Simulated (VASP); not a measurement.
These are PBEsol GGA, VASP's PBE PAW potentials (set 64) (plane waves; VASP 6.6.1) values and carry that method's errors.

VASP input:

### INCAR
```
SYSTEM = PbTiO3
PREC = Accurate
ENCUT = 520
EDIFF = 1E-7
NELM = 100
ALGO = Normal
LREAL = .FALSE.
LASPH = .TRUE.
ISMEAR = 0
SIGMA = 0.01
GGA = PS
LMAXMIX = 4
LWAVE = .FALSE.
LCHARG = .FALSE.
LCALCPOL = .TRUE.
DIPOL = 0.123 0.137 0.151
ISIF = 2
```

File POSCAR:
```
PbTiO3
1
    3.8817237060     0.0000000000     0.0000000000
    0.0000000000     3.8817237060     0.0000000000
    0.0000000000     0.0000000000     4.1554625782
Ti Pb O
1 1 3
Direct
  0.5000000000   0.5000000000   0.5690157317
  0.0000000000   0.0000000000   1.0635493554
  0.5000000000   0.5000000000   0.0797689945
  0.0000000000   0.5000000000   0.5808329591
  0.5000000000   0.0000000000   0.5808329591
```

### KPOINTS
```
Automatic mesh
0
Gamma
7 7 6
0 0 0
```

POTCAR, in this order: Ti_sv Pb_d O (PBE.64 set). Program: vasp_std.

What VASP printed:

### OSZICAR
```
       N       E                     dE             d eps       ncg     rms          rms(c)
DAV:   1     0.575255472670E+03    0.57526E+03   -0.22374E+04  2080   0.208E+03
DAV:   2     0.459072037269E+02   -0.52935E+03   -0.51807E+03  2140   0.563E+02
DAV:   3    -0.448979824920E+02   -0.90805E+02   -0.89021E+02  3286   0.217E+02
DAV:   4    -0.494470745357E+02   -0.45491E+01   -0.45418E+01  2952   0.454E+01
DAV:   5    -0.496596829505E+02   -0.21261E+00   -0.21250E+00  3210   0.820E+00    0.235E+01
DAV:   6    -0.400233325808E+02    0.96364E+01   -0.71332E+01  3134   0.724E+01    0.985E+00
DAV:   7    -0.398327274041E+02    0.19061E+00   -0.16123E+01  2862   0.278E+01    0.657E+00
DAV:   8    -0.396312295477E+02    0.20150E+00   -0.10390E+00  2572   0.955E+00    0.283E+00
DAV:   9    -0.396299571514E+02    0.12724E-02   -0.30210E-01  3256   0.443E+00    0.111E+00
DAV:  10    -0.396199565102E+02    0.10001E-01   -0.79021E-02  2796   0.252E+00    0.408E-01
DAV:  11    -0.396195864983E+02    0.37001E-03   -0.16873E-02  3118   0.130E+00    0.160E-01
DAV:  12    -0.396192167008E+02    0.36980E-03   -0.27386E-03  2768   0.458E-01    0.420E-02
DAV:  13    -0.396192090454E+02    0.76554E-05   -0.24667E-04  3112   0.196E-01    0.197E-02
DAV:  14    -0.396192011812E+02    0.78642E-05   -0.10525E-04  3172   0.985E-02    0.694E-03
DAV:  15    -0.396192009065E+02    0.27470E-06   -0.13740E-05  3152   0.417E-02    0.309E-03
DAV:  16    -0.396192007534E+02    0.15310E-06   -0.15436E-06  3104   0.134E-02    0.243E-03
DAV:  17    -0.396192007255E+02    0.27904E-07   -0.63611E-07  2296   0.801E-03
   1 F= -.39619201E+02 E0= -.39619201E+02  d E =-.961764-154
```

**OUTCAR**
```
------------------------ aborting loop because EDIFF is reached ----------------------------------------
  FORCE on cell =-STRESS in cart. coord.  units (eV):
  Direction    XX          YY          ZZ          XY          YZ          ZX
  --------------------------------------------------------------------------------------
  Total       -0.8567184     -0.8567184     -4.6029942      0.0000000     -0.0000000      0.0000000
  in kB      -21.9219942    -21.9219942   -117.7829418      0.0000000     -0.0000000      0.0000000
  external PRESSURE =     -53.8756434 kB  Pullay stress =       0.0000000 kB
  volume of cell :       62.61
      direct lattice vectors                 reciprocal lattice vectors
     3.881723706  0.000000000  0.000000000     0.257617511  0.000000000  0.000000000
     0.000000000  3.881723706  0.000000000     0.000000000  0.257617511  0.000000000
     0.000000000  0.000000000  4.155462578     0.000000000  0.000000000  0.240647096
 POSITION                                       TOTAL-FORCE (eV/Angst)
 -----------------------------------------------------------------------------------
      1.94086      1.94086      2.36452         0.000000      0.000000     -0.322591
      0.00000      0.00000      0.26408         0.000000     -0.000000     -0.066800
      1.94086      1.94086      0.33148         0.000000      0.000000      0.235345
      0.00000      1.94086      2.41363        -0.000000     -0.000000      0.077023
      1.94086      0.00000      2.41363         0.000000     -0.000000      0.077023
 -----------------------------------------------------------------------------------
    total drift:                                0.000000      0.000000      0.000105
  FREE ENERGIE OF THE ION-ELECTRON SYSTEM (eV)
  ---------------------------------------------------
  free  energy   TOTEN  =       -39.6192007255 eV

  energy  without entropy=      -39.6192007255  energy(sigma->0) =      -39.61920073

            Ionic dipole moment: p[ion]=(    25.57280    23.18165    35.41489 ) |e| Angst

 Total electronic dipole moment: p[elc]=(    -0.00000    -0.00000     2.91379 ) |e| Angst
```
(Selected blocks of OUTCAR.)

The compound is PbTiO3 in the tetragonal perovskite structure. It was relaxed first.
